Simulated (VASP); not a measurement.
Calculation: HSE06 screened hybrid, VASP's PBE PAW potentials (set 64) (plane waves; VASP 6.6.1).

VASP ran on this input.

File KPOINTS:
```
Automatic mesh
0
Gamma
1 1 1
0 0 0
```

File POSCAR:
```
CuGa32As32
1
   11.5222104216     0.0000000000     0.0000000000
    0.0000000000    11.5222104216     0.0000000000
    0.0000000000     0.0000000000    11.5222104216
Ga As Cu
32 32 1
Direct
  0.4989778517   0.9991665579   0.9993820164
  0.7509701366   0.2509757970   0.9994657988
  0.7508765919   0.9991213011   0.2510348489
  0.9991662647   0.9993842899   0.9993394860
  0.2486223574   0.2484964098   0.0001211940
  0.5012092210   0.5009005683   0.0004835046
  0.7504604519   0.7504937382   0.9994626703
  0.2484000608   0.9989782085   0.2486948603
  0.5035896503   0.2446372442   0.2466340724
  0.7498363894   0.5010415536   0.2489066459
  0.5012544117   0.9989784352   0.5014852468
  0.7500661670   0.2485885243   0.5015501465
  0.7504145038   0.9993972930   0.7505730484
  0.9987486483   0.4987298618   0.9993399366
  0.2511318211   0.7508425911   0.9989287947
  0.9998676699   0.2485039068   0.2489659002
  0.2445102537   0.5048342223   0.2450863887
  0.5014455206   0.7499634316   0.2487154359
  0.9990752513   0.9992071802   0.4991545866
  0.2466557643   0.2453116242   0.5041571837
  0.5051772841   0.5049603382   0.5058984447
  0.7515189131   0.7510868144   0.4989794079
  0.2508091853   0.9990276056   0.7512214304
  0.5014749308   0.2485220650   0.7506988566
  0.7511560641   0.4987880184   0.7515771405
  0.9984467165   0.7507885258   0.2512756862
  0.9998564910   0.5009736268   0.5015871684
  0.2485098400   0.7500501461   0.5016276040
  0.9990514408   0.2508727203   0.7511961223
  0.2484340591   0.5011568410   0.7506295907
  0.4988991454   0.7510802902   0.7518054199
  0.9992525337   0.7506592482   0.7506500981
  0.6273103250   0.1228144373   0.1228086034
  0.8749874531   0.3749869554   0.1255472573
  0.8749097119   0.1253488474   0.3750568553
  0.1242565188   0.1241429835   0.1243701013
  0.3747826733   0.3749010222   0.1248461230
  0.6257173245   0.6256190952   0.1243258923
  0.8748187420   0.8750781757   0.1248679375
  0.3748624176   0.1231714965   0.3751677786
  0.6252545491   0.3750709578   0.3754500820
  0.8749896303   0.6243719021   0.3750539537
  0.6254604156   0.1242016882   0.6256421845
  0.8749639395   0.3749471002   0.6248819582
  0.8747930497   0.1249627670   0.8749841129
  0.1219004193   0.6281155027   0.1220457910
  0.3750534628   0.8748153915   0.1252331936
  0.1245557794   0.3749036502   0.3751262624
  0.3749967344   0.6254479723   0.3751685727
  0.6249252890   0.8748413309   0.3749588793
  0.1228104727   0.1228470912   0.6274125480
  0.3752853222   0.3750838872   0.6260556192
  0.6281712657   0.6284034423   0.6283570729
  0.8751365857   0.8752517554   0.6251472905
  0.3749786431   0.1252647366   0.8751520908
  0.6247593169   0.3749959046   0.8753634160
  0.8750998225   0.6251862808   0.8751429823
  0.1249778745   0.8747831860   0.3750724026
  0.1242294076   0.6256100994   0.6258561782
  0.3749170259   0.8748534009   0.6250656072
  0.1251518961   0.3750035581   0.8752929875
  0.3750289926   0.6244390970   0.8752913881
  0.6251624291   0.8752883902   0.8752784357
  0.1248544950   0.8750119023   0.8749970956
  0.3759774235   0.3794950132   0.3743576111
```

INCAR:
```
# general
SYSTEM    =  CuGa32As32
PREC      =  Normal
ENCUT     =  400   # plane-wave cut-off (eV)
LREAL     =  Auto   # projection in real space or not
LASPH     =  T
ISYM      =  0
NELECT    =  265.0

# electronic loop
EDIFF     =  1E-5
NELM      =  50   # most electronic steps
NELMIN    =  4
ALGO      =  Normal
LMAXMIX   =  4

# smearing
ISMEAR    =  0   # Gaussian
SIGMA     =  0.05

# functional
GGA       =  PE   # PBE
LHFCALC   =  T
AEXX      =  0.25
HFSCREEN  =  0.2   # 1/Angstrom
PRECFOCK  =  Fast

# spin
ISPIN     =  2
MAGMOM    =  65*0.0154
NUPDOWN   =  1

# ions
ISIF      =  0

# output
LWAVE     =  F
LCHARG    =  F
LORBIT    =  10
```

POTCAR, in this order: Ga As Cu (PBE.64 set). Program: vasp_gam. Read from the step before: WAVECAR.

What VASP printed:

### OUTCAR
```
 ion  position               nearest neighbor table
   1  0.499  0.999  0.999-  47 2.49  63 2.49  55 2.49  33 2.50
   2  0.751  0.251  0.999-  34 2.49  45 2.49  56 2.49  33 2.50
   3  0.751  0.999  0.251-  50 2.49  39 2.49  35 2.49  33 2.50
   4  0.999  0.999  0.999-  39 2.49  45 2.49  64 2.49  36 2.49
   5  0.249  0.248  0.000-  36 2.48  55 2.49  61 2.49  37 2.51
   6  0.501  0.501  0.000-  38 2.48  56 2.49  62 2.49  37 2.51
   7  0.750  0.750  0.999-  57 2.49  63 2.49  39 2.49  38 2.49
   8  0.248  0.999  0.249-  36 2.49  58 2.49  47 2.49  40 2.51
   9  0.504  0.245  0.247-  33 2.46  40 2.52  37 2.53  41 2.54  65 2.60
  10  0.750  0.501  0.249-  38 2.48  34 2.49  42 2.49  41 2.51
  11  0.501  0.999  0.501-  43 2.49  60 2.49  50 2.49  40 2.51
  12  0.750  0.249  0.502-  43 2.48  35 2.49  44 2.49  41 2.51
  13  0.750  0.999  0.751-  63 2.49  54 2.49  45 2.49  43 2.49
  14  0.999  0.499  0.999-  34 2.49  61 2.49  57 2.49  46 2.50
  15  0.251  0.751  0.999-  62 2.49  47 2.49  64 2.49  46 2.50
  16  1.000  0.249  0.249-  36 2.48  35 2.49  34 2.49  48 2.51
  17  0.245  0.505  0.245-  46 2.45  48 2.53  37 2.53  49 2.54  65 2.57
  18  0.501  0.750  0.249-  38 2.48  50 2.49  47 2.49  49 2.51
  19  0.999  0.999  0.499-  54 2.49  35 2.49  58 2.49  51 2.50
  20  0.247  0.245  0.504-  51 2.46  40 2.52  52 2.53  48 2.53  65 2.62
  21  0.505  0.505  0.506-  53 2.45  52 2.53  41 2.53  49 2.54  65 2.57
  22  0.752  0.751  0.499-  54 2.49  42 2.49  50 2.49  53 2.50
  23  0.251  0.999  0.751-  64 2.49  55 2.49  60 2.49  51 2.50
  24  0.501  0.249  0.751-  43 2.48  55 2.49  56 2.49  52 2.51
...
```

OSZICAR:
```
       N       E                     dE             d eps       ncg     rms          rms(c)
DAV:   1    -0.318989147131E+03   -0.31899E+03   -0.22285E+01   915   0.245E+01    0.137E+01
DAV:   2    -0.319147140053E+03   -0.15799E+00   -0.18653E+00   975   0.951E+00    0.929E+00
DAV:   3    -0.319123729050E+03    0.23411E-01   -0.21764E-01   939   0.129E+00    0.549E+00
DAV:   4    -0.319112096642E+03    0.11632E-01   -0.31845E-02   957   0.171E+00    0.313E+00
DAV:   5    -0.319108535461E+03    0.35612E-02   -0.15145E-02   813   0.223E-01    0.175E+00
DAV:   6    -0.319105836806E+03    0.26987E-02   -0.28065E-03   954   0.380E-01    0.968E-01
DAV:   7    -0.319104934316E+03    0.90249E-03   -0.10705E-03   732   0.616E-02    0.530E-01
DAV:   8    -0.319104641360E+03    0.29296E-03   -0.23838E-04   990   0.878E-02    0.287E-01
DAV:   9    -0.319104563498E+03    0.77862E-04   -0.89896E-05   732   0.193E-02    0.155E-01
DAV:  10    -0.319104546115E+03    0.17383E-04   -0.29255E-05   366   0.251E-02    0.856E-02
DAV:  11    -0.319104547228E+03   -0.11130E-05   -0.28013E-05   435   0.125E-02
   1 F= -.31910455E+03 E0= -.31910422E+03  d E =-.644906E-03  mag=     1.0000
```

File OUTCAR:
```
------------------------ aborting loop because EDIFF is reached ----------------------------------------
  volume of cell :     1529.70
      direct lattice vectors                 reciprocal lattice vectors
    11.522210422  0.000000000  0.000000000     0.086788903  0.000000000  0.000000000
     0.000000000 11.522210422  0.000000000     0.000000000  0.086788903  0.000000000
     0.000000000  0.000000000 11.522210422     0.000000000  0.000000000  0.086788903
  FREE ENERGIE OF THE ION-ELECTRON SYSTEM (eV)
  ---------------------------------------------------
  free  energy   TOTEN  =      -319.1045472277 eV

  energy  without entropy=     -319.1039023220  energy(sigma->0) =     -319.10422477

  exchange ACFDT corr.  =         0.00000000  see jH, gK, PRB 81, 115126

 total charge

# of ion       s       p       d       tot
------------------------------------------
    1        1.080   1.179   0.135   2.394
    2        1.080   1.179   0.135   2.394
    3        1.080   1.179   0.135   2.394
    4        1.079   1.180   0.135   2.394
    5        1.080   1.171   0.134   2.385
    6        1.080   1.171   0.134   2.386
    7        1.079   1.181   0.135   2.395
    8        1.080   1.172   0.135   2.387
    9        1.077   1.199   0.140   2.416
   10        1.080   1.170   0.134   2.385
   11        1.080   1.174   0.135   2.388
   12        1.080   1.171   0.134   2.385
   13        1.079   1.181   0.135   2.395
   14        1.081   1.180   0.135   2.396
   15        1.081   1.179   0.135   2.395
   16        1.080   1.171   0.134   2.385
   17        1.078   1.199   0.140   2.417
   18        1.080   1.170   0.134   2.384
   19        1.080   1.178   0.135   2.393
   20        1.076   1.197   0.139   2.412
   21        1.078   1.199   0.140   2.416
   22        1.080   1.179   0.135   2.394
   23        1.080   1.179   0.135   2.394
   24        1.080   1.172   0.134   2.386
   25        1.080   1.178   0.135   2.394
   26        1.081   1.179   0.135   2.395
   27        1.080   1.171   0.134   2.385
   28        1.080   1.169   0.134   2.383
   29        1.080   1.178   0.135   2.393
   30        1.080   1.171   0.134   2.385
   31        1.081   1.179   0.135   2.394
   32        1.079   1.180   0.135   2.395
   33        1.211   1.611   0.026   2.848
   34        1.209   1.614   0.026   2.849
   35        1.209   1.614   0.025   2.848
   36        1.209   1.617   0.026   2.852
   37        1.213   1.595   0.026   2.834
   38        1.209   1.618   0.026   2.853
   39        1.209   1.615   0.026   2.850
   40        1.214   1.596   0.026   2.836
   41        1.213   1.594   0.026   2.834
   42        1.209   1.614   0.026   2.849
   43        1.209   1.617   0.026   2.852
   44        1.209   1.613   0.025   2.848
   45        1.209   1.615   0.026   2.850
   46        1.211   1.611   0.026   2.848
   47        1.209   1.614   0.026   2.848
   48        1.214   1.594   0.026   2.834
   49        1.213   1.593   0.026   2.832
   50        1.209   1.614   0.025   2.848
   51        1.211   1.610   0.026   2.847
   52        1.214   1.594   0.026   2.834
   53        1.211   1.610   0.026   2.847
   54        1.209   1.616   0.026   2.851
   55        1.209   1.613   0.026   2.848
   56        1.209   1.614   0.026   2.848
   57        1.209   1.615   0.026   2.850
   58        1.209   1.613   0.025   2.848
   59        1.209   1.618   0.026   2.852
   60        1.209   1.613   0.025   2.848
   61        1.209   1.614   0.025   2.848
   62        1.209   1.614   0.025   2.848
   63        1.209   1.616   0.026   2.850
   64        1.209   1.615   0.026   2.850
   65        0.270   0.234   9.407   9.911
--------------------------------------------------
tot         73.548  89.478  14.562 177.589

 magnetization (x)

# of ion       s       p       d       tot
------------------------------------------
    1       -0.001   0.002   0.003   0.004
    2       -0.001   0.002   0.003   0.004
    3       -0.001   0.002   0.003   0.003
    4       -0.001   0.002   0.003   0.004
    5       -0.001   0.002   0.003   0.003
    6       -0.001   0.003   0.003   0.004
    7       -0.001   0.003   0.003   0.004
    8       -0.001   0.002   0.003   0.004
    9       -0.001   0.001   0.002   0.002
   10       -0.001   0.003   0.003   0.004
   11       -0.001   0.001   0.003   0.003
   12       -0.001   0.001   0.002   0.003
   13       -0.001   0.002   0.003   0.003
   14       -0.001   0.003   0.003   0.004
   15       -0.001   0.003   0.003   0.004
   16       -0.001   0.002   0.003   0.003
   17       -0.002   0.003   0.003   0.004
   18       -0.001   0.002   0.003   0.004
   19       -0.001   0.002   0.003   0.004
   20       -0.001   0.001   0.002   0.002
...
```
(Selected blocks of OUTCAR.)

### OUTCAR
```
 val. band max:        1.9514777234   @ k =   0.0000   0.0000   0.0000

 cond. band min:       2.1503806705   @ k =   0.0000   0.0000   0.0000


 Fermi energy:         2.2215637710

 spin component 1

 k-point     1 :       0.0000    0.0000    0.0000
  band No.  band energies     occupation
      1     -11.6043      1.00000
      2     -10.7823      1.00000
      3     -10.7005      1.00000
      4     -10.6969      1.00000
      5     -10.6949      1.00000
      6     -10.6716      1.00000
      7     -10.6705      1.00000
      8     -10.0588      1.00000
      9     -10.0493      1.00000
     10     -10.0454      1.00000
     11     -10.0444      1.00000
     12     -10.0344      1.00000
     13     -10.0289      1.00000
     14     -10.0277      1.00000
     15     -10.0041      1.00000
     16     -10.0022      1.00000
     17      -9.9896      1.00000
     18      -9.9888      1.00000
     19      -9.9877      1.00000
     20      -9.9306      1.00000
     21      -9.8991      1.00000
     22      -9.8977      1.00000
     23      -9.8934      1.00000
     24      -9.2053      1.00000
     25      -9.2022      1.00000
     26      -9.2019      1.00000
     27      -9.1501      1.00000
     28      -9.1477      1.00000
     29      -9.1469      1.00000
     30      -9.1198      1.00000
     31      -9.1195      1.00000
     32      -9.1147      1.00000
     33      -5.2471      1.00000
     34      -5.2389      1.00000
     35      -5.2337      1.00000
     36      -5.1179      1.00000
     37      -5.0374      1.00000
     38      -5.0329      1.00000
     39      -5.0325      1.00000
     40      -4.9577      1.00000
     41      -4.9550      1.00000
     42      -4.9545      1.00000
     43      -4.9361      1.00000
     44      -4.9245      1.00000
     45      -4.9204      1.00000
     46      -4.1554      1.00000
     47      -4.0479      1.00000
     48      -4.0377      1.00000
     49      -4.0325      1.00000
...
```

The cell is charged, with a uniform compensating background. The supercell is sampled at Γ alone, which is coarse: total energies, pressure and levels can be off, energies of defects by several tenths of an eV.

The cell is a supercell with a defect, built from GaAs (zinc blende): Cu_i, charge +2. The copper itself stays Cu⁺: it carries no moment, and the unpaired spin is spread over all the arsenic atoms, as a hole in the valence band. The "cond. band min" printed above is this empty valence state, not the conduction band of GaAs, so its distance from the "val. band max" isn't the band gap. The cell's shape comes from a PBE relaxation.
